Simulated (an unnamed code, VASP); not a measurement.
# Cross-check of Te2Pt between VASP and the unnamed code, part 2 of 2

One calculation is typed for both programs; each brings its own data sets. How far apart do they land? The cell is taken from a series of runs on this material, whose earlier steps may have relaxed, scaled, displaced or heated it; both programs get it as it stands.

VASP 6.6.1 and the unnamed code.

So far: Starting point; VASP: zone-centre phonons, LDA, pair 1.

**3. The unnamed code: zone-centre phonons, LDA, pair 1**

Level of this step: the unnamed code beside VASP: Kohn-Sham DFT, plane waves, LDA (unnamed code).

The unnamed code runs on its PAW soft_1 files.

The same cell, functional (in two slightly different forms) and mesh now go to the unnamed code, which takes its cutoff from its data sets.

input.yaml

```yaml
crystal:
  lattice:
    - [3.9374991884, 0.0, 0.0]
    - [-1.9687495942, 3.478173811, 0.0]
    - [0.0, 0.0, 30.424]
  atoms:
    - { symbol: Pt, position: [0.0, 0.0, 0.328687878] }
    - { symbol: Te, position: [0.3313633016, 0.6627266031, 0.3731542178] }
    - { symbol: Te, position: [0.6686366984, 0.3372733969, 0.2842215382] }
  periodic: [true, true, false]
kpoints:
  mp_grid: { grid: [9, 9, 1] }
hamiltonian:
  xc: lda
  pseudopotentials: { kind: paw, paw: { folder: soft_1 }, xc_functional: pbe }
scf:
  occupations: { method: fixed }
output:
  eigenvalues: true
phonons:
  method: dfpt
```

On the command line:

```console
$ dft run input.yaml --threads 4 --pin off --max-ram 16384MiB --backend cpu --events-out ev --progress --plain --runs-dir out
```

Numbers of over 12 decimals in the logs are rounded to 6 here.

The log of the run:

```text
Warning: crystal.symmetry: narrowed to the stabiliser of the run's FFT grids — unitary ops 4 → 2. A phonons.method: dfpt run fills in the rows of the dynamical matrix that it does not solve by its symmetry operations, which is exact only for operations that map its FFT grids onto themselves: filled in by any other, the frequencies could depend on the order in which like atoms are typed, or, by more than the grids' own error, on where the crystal sits among the grids' points. Excluded: 2 operations. The run can therefore solve more perturbations, solve them on more k-points, or both, and cost more. [rest of the remark cut]
Engine: dft, aarch64-unknown-linux-gnu
Pseudopotentials: kind: paw
Pseudopotential: Pt, paw, valence charge 18, recommended cutoff 420 eV (normal), soft_1/Pt.paw
Pseudopotential: Te, paw, valence charge 16, recommended cutoff 420 eV (normal), soft_1/Te.paw
Functional definition: SPW92
  exchange = slater_x
  correlation = pw_c
Crystal: 3 atoms, lattice volume = 416.666 Å³
Basis set: ecut = 420 eV, 8225 PW (Γ), exchange–correlation on 54×54×432 points (8 copies of the dense FFT grid, shifted against one another)
Bands: 30, of which v1, the nominal top of the filled ones, is band 25 counted from 1 (24 counted from 0)
Symmetry: 4 space group operations
k-points: 25 of 81 (irreducible under 2 space group operations, time reversal used)
Non-local potential: Pt, projectors of the file, l = 0: 3, l = 1: 2, l = 2: 2, l = 3: 1
Non-local potential: Te, projectors of the file, l = 0: 2, l = 1: 2, l = 2: 2, l = 3: 1
PAW form: soft (Blöchl's): semilocal exchange-correlation on the pseudo side does not see the compensation charge
PAW frozen core: Pt, regenerated for the run's functional, and the local potential with it (the file was generated under x = pbe(κ = 0.804, μ = 0.219515), c = pbe(β = 0.066725))
PAW frozen core: Te, regenerated for the run's functional, and the local potential with it (the file was generated under x = pbe(κ = 0.804, μ = 0.219515), c = pbe(β = 0.066725))
PAW one-centre angular grid: Pt, 590 points (default); XC on 64 Gauss nodes
PAW one-centre angular grid: Te, 590 points (default); XC on 64 Gauss nodes
Initial density: superposition of atomic densities (neutral atoms: chi_scale 0, normalization atom)
Initial wavefunctions: pseudopotential atomic-orbital guess
Functional: x = slater, c = lda
SCF iter   1: F=—  HF=-25902.233858 eV  |F-HF|=—  |Δ(HF+E_count)|=         —  Δρ=2.53e-2  dr2=2.48e0  ethr=3.10e-3  ⟨swp⟩=7.4  Hψ=3580  notcnv=0  defer=72
preconditioner: auto → Resta (q_TF=auto, 1.916 Å⁻¹)  ε∞=2.0  [insulator: Δε(μ)=1.085 eV  Ē_g=8.594 eV  n_scr=52 (ndim 8)  ℏωp=8.5 eV  f_vac=0.774  ε∞_Penn≈2.0  vacuum switching on, ρ_ref=5.4e-3 e/Å³]
SCF iter   2: F=—  HF=-25902.003713 eV  |F-HF|=—  |Δ(HF+E_count)|=   2.30e-1  Δρ=1.40e-2  dr2=1.79e0  ethr=3.10e-3  ⟨swp⟩=4.0  Hψ=1949  notcnv=0  defer=75
SCF iter   3: F=—  HF=-25901.683888 eV  |F-HF|=—  |Δ(HF+E_count)|=   3.20e-1  Δρ=6.71e-3  dr2=9.68e-2  ethr=3.10e-3  ⟨swp⟩=3.0  Hψ=1358  notcnv=0  defer=74
SCF iter   4: F=—  HF=-25901.653908 eV  |F-HF|=—  |Δ(HF+E_count)|=   3.00e-2  Δρ=9.60e-4  dr2=2.02e-3  ethr=1.94e-4  ⟨swp⟩=3.0  Hψ=1345  notcnv=0  defer=75
SCF iter   5: F=—  HF=-25901.653793 eV  |F-HF|=—  |Δ(HF+E_count)|=   1.15e-4  Δρ=2.37e-4  dr2=1.76e-4  ethr=4.03e-6  ⟨swp⟩=3.3  Hψ=1760  notcnv=0  defer=75
SCF iter   6: F=—  HF=-25901.653778 eV  |F-HF|=—  |Δ(HF+E_count)|=   1.52e-5  Δρ=6.18e-5  dr2=2.23e-5  ethr=3.53e-7  ⟨swp⟩=4.5  Hψ=1909  notcnv=0  defer=75
SCF iter   7: F=—  HF=-25901.653776 eV  |F-HF|=—  |Δ(HF+E_count)|=   1.99e-6  Δρ=9.66e-6  dr2=6.23e-7  ethr=4.46e-8  ⟨swp⟩=3.2  Hψ=1432  notcnv=0  defer=75
SCF iter   8: F=—  HF=-25901.653886 eV  |F-HF|=—  |Δ(HF+E_count)|=   1.10e-4  Δρ=2.10e-6  dr2=2.47e-8  ethr=1.25e-9  ⟨swp⟩=3.7  Hψ=1739  notcnv=0  defer=75
SCF iter   9: F=—  HF=-25901.653886 eV  |F-HF|=—  |Δ(HF+E_count)|=   9.61e-9  Δρ=4.59e-7  dr2=1.10e-9  ethr=4.94e-11  ⟨swp⟩=3.1  Hψ=1504  notcnv=0  defer=75
SCF iter  10: F=-25901.653886 eV  HF=-25901.653886 eV  |F-HF|=3.89e-10  |Δ(HF+E_count)|=   1.58e-9  Δρ=6.88e-8  dr2=2.21e-11  ethr=1.00e-12  ⟨swp⟩=31.5  Hψ=8829  notcnv=0
SCF 1 converged in 10 iterations: F = -25901.653886 eV  dr2 = 2.21e-11
  greatest PAW one-centre occupation: 1.000 electrons in one spin orbital (limit 2), on the Pt atom at site 0 (counted from 0), in its partial waves of l = 0
DFPT response loops at Γ: preconditioner auto → none (the input reference at scf.mixing.eps_inf says where Resta's filter doesn't serve); β = 0.50; Broyden in place of MSR1
SCF converged after 10 iterations
Free energy (F): -25901.653886 eV
Harris-Foulkes:  -25901.653886 eV  (|F-HF|=3.89e-10)
Internal energy: -25901.653886 eV  (E = F + TS)
E sigma→0 (E₀):  -25901.653886 eV
Fermi energy:    -4.924337 eV
--- Per-component energies (eV) ---
  E_band       = -1609.305375
  E_kinetic    = 945.513795
  E_local      = -108119.055541  (includes V_loc(G=0)·N_el)
  E_nonlocal   = 353.224281
  E_hartree    = 53404.766343
  E_xc         = -475.638109
  E_vxc        = -477.078739  (∫ρ·V_xc dr)
  E_paw        = -18244.808005  (= ΣΔE_a)
  E_vpaw       = -1121.443065  (= ΣTr[D̂ρ^β])
  E_aug_tail   = 0.001210  (compensation charges beyond the density's cutoff)
  E_ewald      = 46232.520949
  E_core_change = 1.821192  (= ΣΔE_core)
  E_smearing   = -0.000000  (= −TS)
  E_closure    = 0.000000  (closes the sum)
  Σ components = -25901.653886   (vs F -25901.653886, Δ=0.00e0)
--- Band table (eV; the first three rows and the last of 25) ---
  k-point 0: bands = [... 21 lower, -6.8980, -5.6785, -5.0863, -4.9243, -2.5353, -2.5166, -1.0999 (-1.1000°), -0.9859, ... 1 higher]
  k-point 1: bands = [... 21 lower, -7.1783, -5.5886, -5.3657, -5.0532, -3.4216, -2.7000, -0.7208 (-0.7211°), -0.5397, ... 1 higher]
  k-point 2: bands = [... 21 lower, -7.7404, -6.1529, -5.5337, -5.2885, -4.2545, -2.8645, -0.8256 (-0.8256°), -0.1246, ... 1 higher]
  k-point 24: bands = [... 21 lower, -7.9915, -7.1840, -6.8914, -5.6823, -4.2130, -3.2830, -0.4374, 0.2278, ... 1 higher]
  ° read free of the cell's end (the report's vacuum.weakly_bound_levels)
--- Phonons (Γ-DFPT): 9 representative perturbations + reference, on 25 of 81 k-points (Σ response iterations 41) ---
  ASR residual: 1.290e-4 → 0.000e0 eV/Å²; symmetrization residual: 3.024e-5 eV/Å²
  The last average, over the group as it would stand without the narrowing to the FFT grids, took up to 8.495e-6 eV/Å² of the zone centre's force constants
  ASR residual per site (eV/Å²): 1.29e-4 4.41e-5 4.16e-5
  Γ frequencies (cm⁻¹): 0.00 0.00 0.00 131.92 134.16 157.93 178.36 181.91 183.88
  non-analytic LO–TO correction: not included (Born effective charges unavailable; polar crystals: no LO–TO splitting at Γ)
```

Elapsed: 1.9 min, on 4 threads of Arm Neoverse V2, shared host; peak memory 1.4 GiB.

The column dr2 measures how far the density is from self-consistency, as an energy; F and HF (Harris–Foulkes) agree once it is small.

**4. Differences**

Known differences besides the potentials themselves: fixed occupations in the unnamed code, narrow Gaussian smearing in VASP; the unnamed code cuts the interaction across the vacuum, VASP repeats the sheet without a dipole correction; the data sets hold 50 valence electrons in the unnamed code (on its PAW soft_1 files) and 22 in VASP; the cutoff is 420 eV in the unnamed code and 500 eV in VASP; VASP's log shows a relativistic correction to its local exchange, the unnamed code's none. Total energies have different zeros and are not compared.

Both answers:

```
             quantity  unnamed  VASP  difference
optical mode 1 (cm⁻¹)   131.9  132.1     -0.13 %
optical mode 2 (cm⁻¹)   134.2  134.3     -0.14 %
optical mode 3 (cm⁻¹)   157.9  158.5     -0.35 %
optical mode 4 (cm⁻¹)   178.4  178.5     -0.09 %
optical mode 5 (cm⁻¹)   181.9  182.0     -0.04 %
optical mode 6 (cm⁻¹)   183.9  184.2     -0.17 %
```

Modes are paired by rising frequency, not by their patterns, so a pair may set unlike modes beside each other; they are those without the splitting of longitudinal modes. Where the cell holds vacuum, a pressure given here is an average over it and none of the material.

**5. The unnamed code: zone-centre phonons, LDA, pair 2**

Second derivatives magnify differences that forces hide, and they need a tight electronic threshold.

The cell is taken from a series of runs on this material, whose earlier steps may have relaxed, scaled, displaced or heated it; both programs get it as it stands.

input.yaml, the sections that differ from step 3:

```yaml
crystal:
  lattice:
    - [4.0556241641, 0.0, 0.0]
    - [-2.027812082, 3.4099743245, 0.0]
    - [0.0, 0.0, 30.424]
  atoms:
    - { symbol: Pt, position: [0.0, 0.0, 0.328687878] }
    - { symbol: Te, position: [0.3362584456, 0.6725168911, 0.3728204684] }
    - { symbol: Te, position: [0.6637415544, 0.3274831089, 0.2845552876] }
  periodic: [true, true, false]
# kpoints, hamiltonian, scf, output, phonons: as in step 3
```

The log of the run:

```text
[...]
Crystal: 3 atoms, lattice volume = 420.751 Å³
Basis set: ecut = 420 eV, 8301 PW (Γ), exchange–correlation on 60×60×432 points (8 copies of the dense FFT grid, shifted against one another)
Bands: 30, of which v1, the nominal top of the filled ones, is band 25 counted from 1 (24 counted from 0)
Symmetry: 4 space group operations
[...]
k-point 24: bands = [... 21 lower, -8.1258, -7.0419, -6.9158, -5.7486, -4.1485, -3.4119, -0.2528, 0.2440, ... 1 higher]
  ° read free of the cell's end (the report's vacuum.weakly_bound_levels)
[...]
ASR residual: 1.899e-4 → 0.000e0 eV/Å²; symmetrization residual: 5.562e-5 eV/Å²
[...]
ASR residual per site (eV/Å²): 1.90e-4 7.66e-5 7.73e-5
  Γ frequencies (cm⁻¹): 0.00 0.00 0.00 130.27 134.30 157.16 175.18 177.87 184.07
[...]
[key lines of the parts left out:]
SCF converged after 10 iterations
Free energy (F): -25901.639399 eV
Fermi energy:    -4.930847 eV
```

Run time: 1.8 min. Hardware: 4 threads of Arm Neoverse V2, shared host; peak memory 1.4 GiB.

**6. VASP: zone-centre phonons, LDA, pair 2**

The same cell, functional (in two slightly different forms) and mesh now go to VASP, with its own data sets.

INCAR

```
SYSTEM = Te2Pt
PREC = Accurate
ENCUT = 500
EDIFF = 1E-08
NELM = 120
ISMEAR = 0
SIGMA = 0.01
LREAL = .FALSE.
ALGO = Normal
GGA = PW92
NBANDS = 17
LASPH = .TRUE.
LORBIT = 11
LWAVE = .FALSE.
LCHARG = .FALSE.
ISIF = 2
IBRION = 8
GGA_COMPAT = .FALSE.
EFERMI = MIDGAP
NELMDL = -8
KPAR = 2
```

POSCAR

```
Te2Pt
1.0
    4.0556241641      0.0000000000      0.0000000000
   -2.0278120820      3.4099743245      0.0000000000
    0.0000000000      0.0000000000     30.4240000000
Pt Te
1 2
Direct
    0.0000000000      0.0000000000      0.3286878780
    0.3362584456      0.6725168911      0.3728204684
    0.6637415545      0.3274831089      0.2845552876
```

KPOINTS

```
Automatic mesh
0
Gamma
9 9 1
0 0 0
```

PAW data sets: Pt and Te (LDA family, release 64).

On the command line:

```console
$ mpirun -np 2 vasp_std
```

The log of the run:

```text
[banner, memory and clock lines left out]
running    2 mpi-ranks, on    1 nodes
[...]
[... a notice as in an earlier step ...]

 LDA part: xc-table for (Slater(with rela. corr.)+PW92), standard interpolation
 POSCAR, INCAR and KPOINTS ok, starting setup
[...]
entering main loop
       N       E                     dE             d eps       ncg     rms          rms(c)
DAV:   1     0.161141130771E+03    0.16114E+03   -0.62756E+03   850   0.856E+02
DAV:   2     0.328298924153E+01   -0.15786E+03   -0.14911E+03  1397   0.145E+02
DAV:   3    -0.161265063166E+02   -0.19409E+02   -0.19197E+02  1099   0.633E+01
DAV:   4    -0.165029524959E+02   -0.37645E+00   -0.37586E+00  1226   0.105E+01
[...]
DAV:  30    -0.159320679893E+02   -0.26300E-07    0.29983E-10   872   0.299E-05    0.165E-05
DAV:  31    -0.159320680032E+02   -0.13815E-07    0.31283E-10   764   0.215E-05    0.205E-05
DAV:  32    -0.159320680106E+02   -0.74599E-08    0.33062E-10   819   0.137E-05
   1 F= -.15932068E+02 E0= -.15932068E+02  d E =0.000000E+00
[...]
RMM:   9    -0.426017184987E-01    0.76206E-07    0.55537E-10  1543   0.182E-04    0.903E-05
RMM:  10    -0.426016818899E-01    0.36609E-07    0.90165E-09  1543   0.607E-05    0.270E-05
RMM:  11    -0.426016861143E-01   -0.42245E-08    0.36425E-09  1530   0.396E-05    0.521E-06
 first order change of Fermi-energy   0.75043E-01
 force on displaced ion       2 direction 2 :  -0.000  -7.540  -0.142
 Linear response progress:
  Degree of freedom:   6/  6
       N       E                     dE             d eps       ncg     rms          rms(c)
RMM:   1    -0.765264686120E-01   -0.76526E-01    0.29193E-02  1997   0.106E+00
RMM:   2    -0.754919021041E-01    0.10346E-02   -0.17767E-03  1403   0.232E-01    0.155E-01
RMM:   3    -0.753266662655E-01    0.16524E-03   -0.15936E-04  1447   0.649E-02    0.106E-01
RMM:   4    -0.751849964290E-01    0.14167E-03   -0.98670E-05  1533   0.449E-02    0.171E-02
[...]
RMM:  16    -0.752101206693E-01   -0.15767E-07   -0.25083E-07  1639   0.417E-05    0.494E-05
RMM:  17    -0.752101691717E-01   -0.48502E-07   -0.18550E-08  1664   0.436E-05    0.977E-06
RMM:  18    -0.752101761179E-01   -0.69462E-08   -0.86856E-08  1592   0.187E-05    0.137E-05
 first order change of Fermi-energy   0.32664E+00
 force on displaced ion       2 direction 3 :  -0.000  -0.140  -9.209
 Linear response finished
```

From OUTCAR (step 6):

```text
  Total       -1.7090999     -0.4195990      0.0525388     -0.0000000      0.0012082      0.0000000
  in kB       -6.5080806     -1.5977906      0.2000625     -0.0000000      0.0046007      0.0000000
  external PRESSURE =      -2.6352696 kB  Pullay stress =       0.0000000 kB

 POSITION                                       TOTAL-FORCE (eV/Angst)
 -----------------------------------------------------------------------------------
      0.00000      0.00000     10.00000        -0.000000      0.000000      0.000000
      0.00000      2.29327     11.34269         0.000000      0.000750      0.025228
      2.02781      1.11671      8.65731        -0.000000     -0.000750     -0.025228
 -----------------------------------------------------------------------------------
    total drift:                               -0.000000      0.000001     -0.000001

[... 1 part as in an earlier step ...]

[... 1 further part left out ...]
```

**7. Differences**

What differs besides the data sets and the points named for the pairs above, as far as they apply: the data sets hold 50 valence electrons in the unnamed code (on its PAW soft_1 files) and 22 in VASP. Total energies have different zeros and are not compared.

Compared:

```
             quantity  unnamed  VASP  difference
optical mode 1 (cm⁻¹)   130.3  130.5     -0.14 %
optical mode 2 (cm⁻¹)   134.3  134.4     -0.10 %
optical mode 3 (cm⁻¹)   157.2  157.7     -0.34 %
optical mode 4 (cm⁻¹)   175.2  175.2     -0.02 %
optical mode 5 (cm⁻¹)   177.9  178.0     -0.08 %
optical mode 6 (cm⁻¹)   184.1  184.3     -0.12 %
```

Modes are paired by rising frequency, not by their patterns, so a pair may set unlike modes beside each other; they are those without the splitting of longitudinal modes. Where the cell holds vacuum, a pressure given here is an average over it and none of the material.

**8. Summary of results**

- r.m.s. difference of the optical zone-centre modes, each program's sorted by frequency (zone-centre phonons, LDA, pair 1): 0.29 cm⁻¹
- r.m.s. difference of the optical zone-centre modes, each program's sorted by frequency (zone-centre phonons, LDA, pair 2): 0.26 cm⁻¹

In words: The r.m.s. difference of the optical zone-centre modes, each program's sorted by frequency is 0.29 cm⁻¹ (zone-centre phonons, LDA, pair 1). The data sets hold unlike numbers of valence electrons (50 in the unnamed code and 22 in VASP), so part of the differences may come from the potentials. Such differences can come from data sets, numerical settings and the points named under the comparisons, not from the functional's error against experiment.

[Lines on the potential files, build, host, timing and source positions are cut from VASP's logs without a mark.]

[Logs are printed without paths, hosts, clocks, repeated set-up lines and the standing remarks that a program may print on its own settings, such as how far it seeks lower states.]

[Hosts, paths, dates, database ids (printed as entryN), source tags and the programs' standing remarks are cut or masked in the printed files.]

[VASP runs that did not converge can be left out without a line of their own.]
